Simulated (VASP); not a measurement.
# Driving VASP from ASE on LaAs2Ru2, part 2 of 4

Do ASE scripts that read LaAs2Ru2 from different structure formats give one answer, and do several routes find one equilibrium volume? All runs use LDA. Left out of this account: 1 further run (fields: a reference on another mesh). The start is a computed cell from the Materials Project.

VASP 6.6.1, plane waves and PAW; the level of theory is named at each step.

So far. Step 2 (Self-consistent run (LDA, through ASE)): The pressure is -6.42 GPa and the largest force 0.072 eV/Å, so the cell is not at a minimum at these settings.

### Step 3. Total energy, forces and stress (LDA, through ASE)

Level of this step: LDA; plane waves and PAW (La, As, Ru_pv) (VASP).

System of this step: LaAs2Ru2. Symmetry: I4/mmm, No. 139, tetragonal system. The conventional cell has a = 4.181 Å, b = 4.181 Å, c = 10.928 Å, α = 90.00°, β = 90.00°, γ = 90.00°. Nearest to La lie 10 As at 3.32 to 3.96 Å and 8 Ru at 3.44 Å. Nearest to As lie 4 Ru at 2.42 Å and 5 As at 3.01 to 3.84 Å and 5 La at 3.32 to 3.96 Å. Nearest to Ru lie 4 As at 2.42 Å and 4 Ru at 2.96 Å and 4 La at 3.44 Å. Farther neighbours are not listed.

The single point through ASE, with the structure read from a CIF with its space group. The file expands to the conventional cell of 10 atoms, on a 6×6×2 mesh.

Input file run.py:

```python
import numpy as np
from ase.calculators.vasp import Vasp
from ase.io import read
from ase.dft.bandgap import bandgap

atoms = read('LaAs2Ru2.cif')

calc = Vasp(
    xc='lda',
    pp='LDA',
    prec='Accurate',
    encut=400,
    ediff=1e-06,
    nelm=100,
    ismear=-1,
    sigma=0.05,
    lreal=False,
    algo='Normal',
    nbands=60,
    lasph=True,
    lorbit=11,
    lwave=False,
    lcharg=False,
    kpar=4,
    isif=2,
    pp_version='64',
    setups={'La': '', 'As': '', 'Ru': '_pv'},
    kpts=(6, 6, 2),
    gamma=True,
    txt='vasp.out',
)
atoms.calc = calc

print("energy (eV):", round(atoms.get_potential_energy(), 6))
print("Fermi level (eV):", round(calc.get_fermi_level(), 4))
print("forces (eV/A):")
print(np.round(atoms.get_forces(), 4))
print("stress (GPa, Voigt, tension positive):", np.round(atoms.get_stress() * 160.21766, 3))
gap, p1, p2 = bandgap(calc, direct=False)
print("gap on the mesh (eV):", round(gap, 4))
```

Input file LaAs2Ru2.cif:

```cif
data_LaAs2Ru2
_cell_length_a 4.18067655
_cell_length_b 4.18067655
_cell_length_c 10.92776627
_cell_angle_alpha 90.00000000
_cell_angle_beta 90.00000000
_cell_angle_gamma 90.00000000
_space_group_name_H-M_alt 'I4/mmm'
_space_group_name_Hall '-I 4 2'
_space_group_IT_number 139
loop_
_space_group_symop_operation_xyz
'x,y,z'
'-x,-y,-z'
'-y,x,z'
'y,-x,-z'
'-x,-y,z'
'x,y,-z'
'y,-x,z'
'-y,x,-z'
'x,-y,-z'
'-x,y,z'
'-y,-x,-z'
'y,x,z'
'-x,y,-z'
'x,-y,z'
'y,x,-z'
'-y,-x,z'
'x+1/2,y+1/2,z+1/2'
'-x+1/2,-y+1/2,-z+1/2'
'-y+1/2,x+1/2,z+1/2'
'y+1/2,-x+1/2,-z+1/2'
'-x+1/2,-y+1/2,z+1/2'
'x+1/2,y+1/2,-z+1/2'
'y+1/2,-x+1/2,z+1/2'
'-y+1/2,x+1/2,-z+1/2'
'x+1/2,-y+1/2,-z+1/2'
'-x+1/2,y+1/2,z+1/2'
'-y+1/2,-x+1/2,-z+1/2'
'y+1/2,x+1/2,z+1/2'
'-x+1/2,y+1/2,-z+1/2'
'x+1/2,-y+1/2,z+1/2'
'y+1/2,x+1/2,-z+1/2'
'-y+1/2,-x+1/2,z+1/2'
loop_
_atom_site_label
_atom_site_type_symbol
_atom_site_symmetry_multiplicity
_atom_site_Wyckoff_symbol
_atom_site_fract_x
_atom_site_fract_y
_atom_site_fract_z
_atom_site_occupancy
La1 La 2 a 0.0000000000 0.0000000000 0.0000000000 1
As1 As 4 e 0.0000000000 0.0000000000 0.3623067100 1
Ru1 Ru 4 d 0.0000000000 0.5000000000 0.2500000000 1
```

The projector-augmented-wave data sets are La, As and Ru_pv (LDA family, release 64).

Started as:

```console
> export ASE_VASP_COMMAND="mpirun -np 4 vasp_std"
> python run.py
```

What it wrote:

```text
energy (eV): -83.160628
Fermi level (eV): 9.4769
forces (eV/A):
[[-0.      0.     -0.    ]
 [ 0.      0.     -0.    ]
 [-0.     -0.     -0.0843]
 [ 0.     -0.      0.0843]
 [-0.     -0.     -0.0843]
 [ 0.     -0.      0.0843]
 [ 0.     -0.     -0.    ]
 [-0.     -0.      0.    ]
 [ 0.      0.      0.    ]
 [-0.      0.     -0.    ]]
stress (GPa, Voigt, tension positive): [ 6.536  6.536  6.113 -0.     0.    -0.   ]
gap on the mesh (eV): 0.0
```

Wall time 54 s (4 MPI ranks of AMD EPYC 7R43, shared host); peak memory 1 GiB.

ASE turned this into the INCAR:

```
ENCUT = 400.000000
SIGMA = 0.050000
EDIFF = 1.00e-06
ALGO = Normal
PREC = Accurate
ISIF = 2
ISMEAR = -1
KPAR = 4
LORBIT = 11
NBANDS = 60
NELM = 100
LASPH = .TRUE.
LCHARG = .FALSE.
LWAVE = .FALSE.
LREAL = .FALSE.
```

ASE turned this into the KPOINTS:

```
KPOINTS created by Atomic Simulation Environment
0
Gamma
6 6 2
0 0 0
```

VASP's own log, vasp.out:

```text
[banner, memory and clock lines left out]
running    4 mpi-ranks, on    1 nodes
 distrk:  each k-point on    1 cores,    4 groups
 distr:  one band on    1 cores,    1 groups

 POSCAR found type information on POSCAR LaAsRu
 POSCAR found :  3 types and      10 ions
 LDA part: xc-table for (Slater(with rela. corr.)+CA(PZ))
 , standard interpolation
 POSCAR, INCAR and KPOINTS ok, starting setup
 FFT: planning ... GRIDC
 FFT: planning ... GRID_SOFT
 FFT: planning ... GRID
 WAVECAR not read
 entering main loop
       N       E                     dE             d eps       ncg     rms          rms(c)
DAV:   1     0.112349243024E+04    0.11235E+04   -0.38608E+04  2884   0.186E+03
DAV:   2     0.110702779444E+03   -0.10128E+04   -0.96308E+03  2652   0.475E+02
DAV:   3    -0.548174883691E+02   -0.16552E+03   -0.15451E+03  3192   0.181E+02
DAV:   4    -0.815866011138E+02   -0.26769E+02   -0.24875E+02  4180   0.641E+01
DAV:   5    -0.851123186286E+02   -0.35257E+01   -0.32371E+01  4536   0.203E+01    0.257E+01
DAV:   6    -0.843480962235E+02    0.76422E+00   -0.31605E+01  3688   0.241E+01    0.852E+00
DAV:   7    -0.834883296154E+02    0.85977E+00   -0.13882E+01  3804   0.174E+01    0.845E+00
DAV:   8    -0.832132409409E+02    0.27509E+00   -0.20077E+00  3912   0.839E+00    0.169E+00
DAV:   9    -0.831833001627E+02    0.29941E-01   -0.33317E-01  4040   0.238E+00    0.466E-01
DAV:  10    -0.831836527494E+02   -0.35259E-03   -0.36186E-02  4200   0.104E+00    0.209E-01
DAV:  11    -0.831835832101E+02    0.69539E-04   -0.12535E-02  4200   0.563E-01    0.144E-01
DAV:  12    -0.831832259561E+02    0.35725E-03   -0.15245E-03  4040   0.202E-01    0.467E-02
DAV:  13    -0.831832011226E+02    0.24834E-04   -0.78332E-04  4472   0.114E-01    0.260E-02
DAV:  14    -0.831831963455E+02    0.47770E-05   -0.66805E-05  3920   0.354E-02    0.120E-02
DAV:  15    -0.831831958199E+02    0.52561E-06   -0.70171E-06  3080   0.125E-02
   1 F= -.83183196E+02 E0= -.83160628E+02  d E =-.451352E-01
```

From OUTCAR (step 3):

```text
  LATTYP: Found a simple tetragonal cell.
 ALAT       =     4.1806765500
 C/A-ratio  =     2.6138750844

The static configuration has the point symmetry D_4h.

 Found     20 irreducible k-points:

   k-points           NKPTS =     20   k-points in BZ     NKDIM =     20   number of bands    NBANDS=     60

   dimension x,y,z NGX =    28 NGY =   28 NGZ =   72
   dimension x,y,z NGXF=    56 NGYF=   56 NGZF=  144

   ENCUT  =  400.0 eV  29.40 Ry    5.42 a.u.   6.82  6.82 17.82*2*pi/ulx,y,z

   NELECT =      98.0000    total number of electrons

 E-fermi :   9.4769

 k-point     1 :       0.0000    0.0000    0.0000
  band No.  band energies     occupation
    ...
     45       8.8023      2.00000
     46       8.9704      1.99992
     47       8.9945      1.99987
     48       9.2355      1.98413
     49       9.2355      1.98413
     50      10.2169      0.00000
     51      10.2952      0.00000
     52      10.2952      0.00000
     53      10.5927      0.00000
     54      10.5927      0.00000
    ...

 k-point     2 :       0.1667    0.0000    0.0000
  band No.  band energies     occupation
    ...
     44       8.4889      2.00000
     45       8.5410      2.00000
     46       8.6066      2.00000
     47       8.8378      1.99999
     48       8.9064      1.99998
     49       9.6898      0.02793
     50      10.1120      0.00001
     51      10.2670      0.00000
     52      10.2984      0.00000
     53      10.3381      0.00000
    ...

  Total       -7.7921133     -7.7921133     -7.2878763      0.0000000      0.0000000     -0.0000000
  in kB      -65.3644043    -65.3644043    -61.1345949      0.0000000      0.0000000     -0.0000000
  external PRESSURE =     -63.9544679 kB  Pullay stress =       0.0000000 kB

  energy-cutoff  :      400.00
  volume of cell :      191.00
      direct lattice vectors                 reciprocal lattice vectors
     4.180676550  0.000000000  0.000000000     0.239195735  0.000000000  0.000000000
     0.000000000  4.180676550  0.000000000     0.000000000  0.239195735  0.000000000
     0.000000000  0.000000000 10.927766270     0.000000000  0.000000000  0.091510010

 POSITION                                       TOTAL-FORCE (eV/Angst)
 -----------------------------------------------------------------------------------
      0.00000      0.00000      0.00000        -0.000000      0.000000     -0.000000
      2.09034      2.09034      5.46388         0.000000      0.000000     -0.000000
      0.00000      0.00000      3.95920        -0.000000     -0.000000     -0.084309
      0.00000      0.00000      6.96856         0.000000     -0.000000      0.084309
      2.09034      2.09034      9.42309        -0.000000     -0.000000     -0.084309
      2.09034      2.09034      1.50468         0.000000     -0.000000      0.084309
      0.00000      2.09034      2.73194         0.000000     -0.000000     -0.000000
      0.00000      2.09034      8.19582        -0.000000     -0.000000      0.000000
      2.09034      0.00000      2.73194         0.000000      0.000000      0.000000
      2.09034      0.00000      8.19582        -0.000000      0.000000     -0.000000
 -----------------------------------------------------------------------------------
    total drift:                                0.000000     -0.000000      0.000000

  FREE ENERGIE OF THE ION-ELECTRON SYSTEM (eV)
  ---------------------------------------------------
  free  energy   TOTEN  =       -83.1831958199 eV

  energy  without entropy=      -83.1380606512  energy(sigma->0) =      -83.16062824

 total charge
# of ion       s       p       d       f       tot
--------------------------------------------------
    1        2.022   5.636   0.676   0.172   8.506
    2        2.022   5.636   0.676   0.172   8.506
    3        1.211   1.537   0.114   0.000   2.862
    4        1.211   1.537   0.114   0.000   2.862
    5        1.211   1.537   0.114   0.000   2.862
    6        1.211   1.537   0.114   0.000   2.862
    7        0.315   6.251   6.203   0.000  12.769
    8        0.315   6.251   6.203   0.000  12.769
    9        0.315   6.251   6.203   0.000  12.769
   10        0.315   6.251   6.203   0.000  12.769
--------------------------------------------------
tot         10.147  42.428  26.618   0.344  79.536

[... 1 part as in an earlier step ...]

[... 7 further parts left out ...]
```

The k-mesh is coarse for a metal.

This step gave:

* electronic steps: 15
* electrons: 98
* bands: 60
* irreducible k points: 20
* free energy (TOTEN): -83.1832 eV
* energy at zero smearing: -83.1606 eV
* Fermi energy: 9.477 eV
* pressure: -6.395 GPa

Force by atom:

```csv
atom,x (eV/Å),y (eV/Å),z (eV/Å),size
La1,0.0000,0.0000,0.0000,0.0000
La2,0.0000,0.0000,0.0000,0.0000
As3,0.0000,0.0000,-0.0843,0.0843
As4,0.0000,0.0000,0.0843,0.0843
As5,0.0000,0.0000,-0.0843,0.0843
As6,0.0000,0.0000,0.0843,0.0843
Ru7,0.0000,0.0000,0.0000,0.0000
Ru8,0.0000,0.0000,0.0000,0.0000
Ru9,0.0000,0.0000,0.0000,0.0000
Ru10,0.0000,0.0000,0.0000,0.0000
```

The energy lies -0.41 meV an atom from the first script, since this cell and mesh sample the zone at other points.

(Continued in part 3 of 4.)

[Lines on the potential files, build, host, timing and source positions are cut from VASP's logs without a mark.]

[Logs are printed without paths, hosts, clocks, repeated set-up lines and the standing remarks that a program may print on its own settings, such as how far it seeks lower states.]

[Hosts, paths, dates, database ids (printed as entryN), source tags and the programs' standing remarks are cut or masked in the printed files.]

[A measured line is paired with the nearest computed mode of its activity, which favours agreement.]

[In band tables of VASP the shares of atoms and orbitals are scaled to a sum of 1 inside the atoms' spheres.]
